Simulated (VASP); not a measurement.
Write the native input for VASP 6.6.1 that does the following.

| Quantity | Value |
| --- | --- |
| Task | single point |
| Functional | RPBE |
| Dispersion | D3(BJ) |
| Potentials or basis | VASP PAW PBE potentials, release 64 (Mo_sv, F) |
| Cutoff | 400 eV |
| k mesh | 1 × 1 × 1 |
| Occupations | gaussian, width 0.01 eV |
| Spin | no spin polarisation |
| Further INCAR settings | ALGO = Fast; EDIFF = 1e-06; NBANDS = 37; ISYM = 0 |

The structure of MoF6 lies in POSCAR:

```
MoF6                                    
1.0
   12.9937171634      0.0000000000      0.0000000000
    0.0000000000     13.4937171634      0.0000000000
    0.0000000000      0.0000000000     13.9937171634
  Mo              F             
     1     6
Selective dynamics
Direct
     0.4999987500999978    0.5037054403000027    0.5000008179999966   F   F   F
     0.4265398556077928    0.5722474681192135    0.4080135574324218   T   T   T
     0.5679356116789874    0.4341954575550220    0.4050702526965659   T   T   T
     0.6013241263707250    0.5999996248577371    0.4969565456965868   T   T   T
     0.5734590781890877    0.4351634473165440    0.5919874070271166   T   T   T
     0.4320634779058933    0.5732157497659871    0.5949304041808625   T   T   T
     0.3986761104973517    0.4074112918396293    0.5030431116392307   T   T   T
```

One way to write it, as run:

INCAR

```
  PREC = Accurate
  ENCUT = 400
  EDIFF = 1E-6
  ISMEAR = 0
  SIGMA = 0.01
  LREAL = False
  LASPH = True
  NELM = 80
  ALGO = Fast
  ISIF = 2
  LWAVE = False
  LCHARG = False
  GGA = RP
  IVDW = 12
  NBANDS = 37
  ISYM = 0
```

KPOINTS

```
Automatic mesh
0
Gamma
  1 1 1
```

Potentials or basis: VASP PAW PBE potentials, release 64 (Mo_sv, F).

Command:

```sh
$ cat potpaw_PBE.64/Mo_sv/POTCAR potpaw_PBE.64/F/POTCAR > POTCAR
$ mpirun -np 1 vasp_gam > vasp.out
```

It gave:

```yaml
Largest_force: 0.216 eV/Å
Gap_between_the_frontier_levels: 4.26 eV
Dispersion_energy_per_atom: -0.148 eV
```

Caveat: the PAW data sets were made with another functional, which shifts forces and pressure a little.

Wall time 2.3 min on 1 thread of Intel(R) Xeon(R) Platinum 8488C (Sapphire Rapids) (shared host), peak memory 1.2 GiB.
